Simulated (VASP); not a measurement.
A convergence study with VASP on Mg₂Sn (antifluorite): one setting is varied, all else stays as given below, so the limit is that of these other settings. Each run relaxes cell and ions from the cell shown.

```xyz
3
Lattice="0.0000 3.3800 3.3800 3.3800 0.0000 3.3800 3.3800 3.3800 0.0000" Properties=species:S:1:pos:R:3 pbc="T T T"
Mg     1.6900     1.6900     1.6900
Mg     5.0700     5.0700     5.0700
Sn     0.0000     0.0000     0.0000
```

Calculation: PBE GGA, VASP's PBE PAW potentials (set 64) (plane waves; VASP). The tightest run used: 550 eV cut-off, 9×9×9 Γ-centred mesh, Gaussian smearing of 0.050 eV, potentials Mg Sn_d.

The settings run are 2×2×2 mesh; 3×3×3 mesh; 5×5×5 mesh; 6×6×6 mesh; 7×7×7 mesh; 8×8×8 mesh; 9×9×9 mesh. From which on does the relaxed volume stay within 0.1 Å³/atom of the tightest run?

From 3×3×3 mesh on: it is off by 0.036 there and by no more than 0.1 in any finer run, while 2×2×2 mesh is off by 2.035.
| setting | relaxed volume (Å³/atom) | E (eV/atom) | irreducible k-points | difference judged (Å³/atom) |
|---|---|---|---|---|
| 2×2×2 mesh | 28.338 | -1.8291 | 3 | 2.035 |
| 3×3×3 mesh | 26.268 | -2.2801 | 4 | 0.036 |
| 5×5×5 mesh | 26.308 | -2.4537 | 10 | 0.005 |
| 6×6×6 mesh | 26.294 | -2.4689 | 16 | 0.010 |
| 7×7×7 mesh | 26.292 | -2.4739 | 20 | 0.012 |
| 8×8×8 mesh | 26.285 | -2.4763 | 29 | 0.019 |
| 9×9×9 mesh | 26.304 | -2.4772 | 35 | 0.000 |

Left out are rungs that failed or repeat a setting and relaxations that didn't move; long series are thinned to 24 rows.

The compound is Mg2Sn in the antifluorite structure.
